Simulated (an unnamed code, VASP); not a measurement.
**One calculation of EuGa2, two programs**

```
Eu Ga
1.0
     4.28741    0.00000    0.00000
    -2.14371    3.71301    0.00000
     0.00000    0.00000    4.64225
Eu Ga
1 2
Direct
  0.00000 0.00000 0.00000
  0.33333 0.66667 0.50000
  0.66667 0.33333 0.50000
```

The cell comes from a database or a generator and needn't be the stable form of this composition.

Alike in both runs: task single point; functional PBE; k mesh 8 × 8 × 6; occupations gaussian, width 0.05 eV; collinear spin; Hubbard terms Eu f U = 6.0 eV.

```csv
,VASP,unnamed code
version,VASP 6.6.1,unnamed code
potentials or method,"VASP PAW PBE potentials, release 64 (Eu, Ga_d)","scalar-relativistic, plane waves, PAW"
plane-wave cutoff (eV),520,420
valence electrons in the cell,43,43
```

```csv
,VASP,unnamed code,unnamed code less VASP
gap on the k mesh at the Fermi level (eV),none,none,-
pressure (GPa),1.8,1.5,-0.23
largest component of the traceless stress (GPa),0.37,0.36,-0.011
net moment per atom (μB),2.40,2.40,+0.008
size of the moment on the site where the two differ most (μB),6.74,6.97,+0.227
```

Site moments also hang on the region over which each program counts them. The programs project onto different local orbitals, so the same U acts differently. A gap of «none» marks a metal or a gap that the smearing closes. The unnamed code warned: «filled_band_counts_differ_across_k_points».

Caveats: spin-orbit coupling is left out, which moves the levels of the heavy elements. The state reached can hang on the start; a lower one may exist.

Run times:

|  | VASP | unnamed code |
| --- | --- | --- |
| wall time | not given | 3.7 s |
| run on | 1 core | 4 threads |
| processor | Intel Xeon 6975P-C (Granite Rapids) | Arm Neoverse V1 |
| launch command | `mpirun -np 1 vasp_std > vasp.out` | `dft run input.yaml --threads 4 --pin off --max-ram 6144MiB --backend cpu --events-out ev --progress --plain --runs-dir out` |

Each time is that of a single run on a shared host, so it is rough. A time includes anything else that the run computed. The unnamed code was a development build.
